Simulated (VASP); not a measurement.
A slab of WSe2 (9 atoms) lies on a slab of Al (16 atoms), which is strained to the upper slab's lattice; vacuum lies outside, and all atoms relax. 3 lateral placings were started, but lattice translations of the two slabs carry them into one another, so they are the same contact. The work of adhesion counts from the two slabs relaxed apart in the same cell; bare or polar faces keep loose bonds or charge there, which raises it. These are PBE GGA with D3 dispersion (Becke-Johnson damping), VASP's PBE PAW potentials (set 64) (plane waves; VASP) values and carry that method's errors. Numerical set-up: PREC = Normal, LREAL = Auto, 350 eV cut-off, 5×5×1 Γ-centred mesh, first-order Methfessel-Paxton smearing of 0.10 eV, potentials Al W Se.

The placing of lowest energy ends as:

```xyz
25
Lattice="5.6811 0.0000 0.0000 -2.8406 4.9200 0.0000 0.0000 0.0000 28.2585" Properties=species:S:1:pos:R:3 pbc="T T T"
Al    -0.0021     0.0037     7.5347
Al     1.4203     0.8200     9.8653
Al     0.0035     1.6377    12.1441
Al    -0.0008     0.0034    14.4928
Al    -1.4203     2.4600     7.5423
Al    -0.0001     3.2833     9.8729
Al    -1.4200     4.1042    12.1441
Al    -1.4203     2.4600    14.4498
Al    -0.0022     4.9163     7.5347
Al     4.2638     0.8184     9.8729
Al     2.8368     1.6381    12.1441
Al    -0.0025     4.9176    14.4928
Al     1.4246     2.4600     7.5347
Al     2.8377     3.2782     9.8729
Al     1.4203     4.1000    12.1460
Al     1.4236     2.4590    14.4928
W      3.3139     0.8195    19.0883
W      3.3136     4.1004    19.0883
W      0.4739     2.4602    19.0883
Se     2.3669     2.4600    20.7732
Se     2.3638     2.4591    17.3922
Se    -0.4733     0.8198    20.7732
Se    -0.4710     0.8175    17.3922
Se    -0.4733     4.1002    20.7732
Se    -0.4725     4.1034    17.3922
```

Task: Give the work of adhesion of this placing.

Result: 0.60 J/m². The three placings agree because they are equivalent; they don't show how much other lateral shifts would matter.
| placing | work of adhesion (J/m²) | distance between the slabs (Å) | work function on the WSe2 side (eV) | on the Al side (eV) |
|---|---|---|---|---|
| 1 | 0.60 | 2.90 | 3.84 | 3.78 |
| 2 | 0.60 | 2.90 | 3.84 | 3.78 |
| 3 | 0.60 | 2.90 | 3.84 | 3.78 |

Runs of the series that failed, ran out of time, didn't relax or are held back are left out.
